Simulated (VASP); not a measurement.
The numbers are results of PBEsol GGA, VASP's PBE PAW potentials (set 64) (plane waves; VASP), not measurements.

Gaps are without spin-orbit coupling.

Question: Order these relaxed crystals by band gap, smallest first: Mg3ZnO4, Pm-3m (221); Si, P6_3/mmc (194); NaCl, Fm-3m (225); AlN, F-43m (216).

Answer: Si, P6_3/mmc (194) (0.29 eV), Mg3ZnO4, Pm-3m (221) (2.20 eV), AlN, F-43m (216) (3.18 eV), NaCl, Fm-3m (225) (5.03 eV)
